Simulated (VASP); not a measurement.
All values below come from LDA (Ceperley-Alder, Perdew-Zunger), VASP's LDA PAW potentials (set 64) (plane waves; VASP 6.6.1).

VASP input:

### KPOINTS
```
Automatic mesh
0
Gamma
12 12 12
0 0 0
```

### POSCAR
```
Ba
1
   -2.1496239265     2.1496239265     2.1496239265
    2.1496239265    -2.1496239265     2.1496239265
    2.1496239265     2.1496239265    -2.1496239265
Ba
1
Direct
  0.0000000000   0.0000000000   0.0000000000
```

INCAR:
```
LWAVE  =  .FALSE.
EDIFF  =  1E-6   ! SCF stop (eV)
SYSTEM  =  Ba
ISMEAR  =  1
LASPH  =  .TRUE.   ! aspherical one-centre terms
PREC  =  Accurate
NSW  =  40   ! most ionic steps
ALGO  =  Normal   ! blocked Davidson
NELM  =  100   ! most electronic steps
EDIFFG  =  -0.02   ! ionic stop
ISIF  =  3
LMAXMIX  =  4   ! l cut-off of mixed one-centre charges
ENCUT  =  500   ! plane-wave cut-off (eV)
IBRION  =  2   ! conjugate gradients
LREAL  =  .FALSE.
PSTRESS  =  100   ! kbar
LCHARG  =  .FALSE.
SIGMA  =  0.1
```

POTCAR, in this order: Ba_sv (LDA.64 set). Program: vasp_std.

The run wrote:

OSZICAR:
```
       N       E                     dE             d eps       ncg     rms          rms(c)
DAV:   1     0.479834282726E+02    0.47983E+02   -0.48138E+03  1296   0.957E+02
DAV:   2    -0.764926765734E+00   -0.48748E+02   -0.47920E+02  1605   0.154E+02
DAV:   3    -0.208557246209E+01   -0.13206E+01   -0.13132E+01  1628   0.271E+01
DAV:   4    -0.211387128589E+01   -0.28299E-01   -0.28274E-01  1867   0.328E+00
DAV:   5    -0.211407462105E+01   -0.20334E-03   -0.20327E-03  1776   0.214E-01    0.365E+00
DAV:   6    -0.208017787012E+01    0.33897E-01   -0.32727E-02  1892   0.146E+00    0.203E+00
DAV:   7    -0.206597286921E+01    0.14205E-01   -0.36607E-02  1919   0.152E+00    0.178E-01
DAV:   8    -0.206581751609E+01    0.15535E-03   -0.72088E-04  1606   0.218E-01    0.195E-02
DAV:   9    -0.206581621001E+01    0.13061E-05   -0.12774E-05  1522   0.276E-02    0.772E-03
DAV:  10    -0.206581528303E+01    0.92698E-06   -0.15875E-06  1408   0.103E-02
   1 F= 0.41410015E+00 E0= 0.41389634E+00  d E =0.414100E+00
       N       E                     dE             d eps       ncg     rms          rms(c)
DAV:   1    -0.412778053277E+01   -0.20620E+01   -0.67640E+01  1314   0.683E+01    0.838E+00
DAV:   2    -0.214569866850E+01    0.19821E+01   -0.32500E+00  1331   0.156E+01    0.314E+00
DAV:   3    -0.171322871258E+01    0.43247E+00   -0.23689E+00  1827   0.108E+01    0.131E+00
DAV:   4    -0.173371937779E+01   -0.20491E-01   -0.22910E-02  1456   0.124E+00    0.620E-01
DAV:   5    -0.174702249349E+01   -0.13303E-01   -0.17032E-02  1893   0.669E-01    0.133E-01
DAV:   6    -0.174725058465E+01   -0.22809E-03   -0.93953E-05  1537   0.889E-02    0.807E-02
DAV:   7    -0.174727590156E+01   -0.25317E-04   -0.65065E-05  1351   0.892E-02    0.913E-03
DAV:   8    -0.174727709836E+01   -0.11968E-05   -0.19614E-06  1413   0.129E-02    0.213E-03
DAV:   9    -0.174727711085E+01   -0.12486E-07   -0.19945E-07   685   0.410E-03
   2 F= 0.30815078E+00 E0= 0.30830832E+00  d E =-.105949E+00
       N       E                     dE             d eps       ncg     rms          rms(c)
DAV:   1    -0.180916873565E+01   -0.61892E-01   -0.60514E-01  1309   0.635E+00    0.800E-01
DAV:   2    -0.179186963382E+01    0.17299E-01   -0.36196E-02  1326   0.175E+00    0.322E-01
DAV:   3    -0.178718939153E+01    0.46802E-02   -0.24495E-02  1819   0.111E+00    0.128E-01
DAV:   4    -0.178730987940E+01   -0.12049E-03   -0.22507E-04  1339   0.147E-01    0.767E-02
DAV:   5    -0.178748302201E+01   -0.17314E-03   -0.13683E-04  1909   0.603E-02    0.119E-02
DAV:   6    -0.178748485762E+01   -0.18356E-05   -0.13571E-06  1126   0.101E-02    0.609E-03
DAV:   7    -0.178748480984E+01    0.47782E-07   -0.87685E-07   677   0.957E-03
   3 F= 0.30660451E+00 E0= 0.30695690E+00  d E =-.107496E+00
```

File OUTCAR:
```
------------------------ aborting loop because EDIFF is reached ----------------------------------------
  FORCE on cell =-STRESS in cart. coord.  units (eV):
  Direction    XX          YY          ZZ          XY          YZ          ZX
  --------------------------------------------------------------------------------------
  Total        2.1120268      2.1120268      2.1120268     -0.0000000     -0.0000000      0.0000000
  in kB      100.8565765    100.8565765    100.8565765     -0.0000000     -0.0000000      0.0000000
  external PRESSURE =       0.8565765 kB  Pullay stress =     100.0000000 kB
  volume of cell :       33.55
      direct lattice vectors                 reciprocal lattice vectors
    -2.031804561  2.031804561  2.031804561     0.000000000  0.246086661  0.246086661
     2.031804561 -2.031804561  2.031804561     0.246086661  0.000000000  0.246086661
     2.031804561  2.031804561 -2.031804561     0.246086661  0.246086661  0.000000000
 POSITION                                       TOTAL-FORCE (eV/Angst)
 -----------------------------------------------------------------------------------
      0.00000     -0.00000      0.00000        -0.000000      0.000000     -0.000000
 -----------------------------------------------------------------------------------
    total drift:                               -0.000000     -0.000000     -0.000000
  FREE ENERGIE OF THE ION-ELECTRON SYSTEM (eV)
  ---------------------------------------------------
  free  energy   TOTEN  =        -1.7874848098 eV

  energy  without entropy=       -1.7864276245  energy(sigma->0) =       -1.78713241
  enthalpy is  TOTEN    =         0.3066045085 eV   P V=        2.0940893183

 reached required accuracy - stopping structural energy minimisation
```
(Selected blocks of OUTCAR.)

**CONTCAR**
```
Ba
   1.00000000000000
    -2.0318045608442645    2.0318045608442645    2.0318045608442645
     2.0318045608442645   -2.0318045608442645    2.0318045608442645
     2.0318045608442645    2.0318045608442645   -2.0318045608442645
  Ba
     1
Direct
     0.0000000000000000    0.0000000000000000    0.0000000000000000
```

### OUTCAR
```
 val. band max:        4.2897074452   @ k =   0.3333   0.2500   0.0833

 cond. band min:       4.3218257442   @ k =  -0.2500   0.2500   0.1667


 Fermi energy:         4.3203286140

 k-point     1 :       0.0000    0.0000    0.0000
  band No.  band energies     occupation
      1     -24.2505      2.00000
      2      -8.0178      2.00000
      3      -8.0178      2.00000
      4      -8.0178      2.00000
      5       1.9051      2.00000
      6       6.5822      0.00000
      7       6.5822      0.00000
      8       6.5822      0.00000
      9       9.1601      0.00000

 k-point     2 :       0.0833    0.0000    0.0000
  band No.  band energies     occupation
      1     -24.2184      2.00000
      2      -8.2431      2.00000
      3      -8.0788      2.00000
      4      -8.0223      2.00000
      5       2.2093      2.00000
      6       6.3544      0.00000
      7       6.4925      0.00000
      8       6.8712      0.00000
      9       8.7261      0.00000

 k-point     3 :       0.1667    0.0000    0.0000
  band No.  band energies     occupation
      1     -24.1292      2.00000
      2      -8.8090      2.00000
      3      -8.2396      2.00000
      4      -8.0350      2.00000
      5       2.9020      2.00000
      6       5.8342     -0.00000
      7       6.1788     -0.00000
      8       7.7119      0.00000
      9       8.4665      0.00000

 k-point     4 :       0.2500    0.0000    0.0000
  band No.  band energies     occupation
      1     -24.0032      2.00000
      2      -9.4965      2.00000
      3      -8.4469      2.00000
      4      -8.0528      2.00000
      5       3.3168      2.00000
      6       5.2714     -0.00000
      7       6.2355     -0.00000
      8       8.8270      0.00000
      9       9.0364      0.00000

 k-point     5 :       0.3333    0.0000    0.0000
  band No.  band energies     occupation
      1     -23.8719      2.00000
      2     -10.1168      2.00000
      3      -8.6418      2.00000
...
```

Energy and stress use the plane-wave basis of the starting cell. Unless said otherwise, spin-orbit coupling is left out, though it shifts the bands of the heavy elements here.

The compound is Ba in the bcc structure. This run relaxes it under an external pressure of 10 GPa, where real barium is hcp, so bcc isn't the stable phase here. Symmetry was kept, so distortions that lower it aren't found.
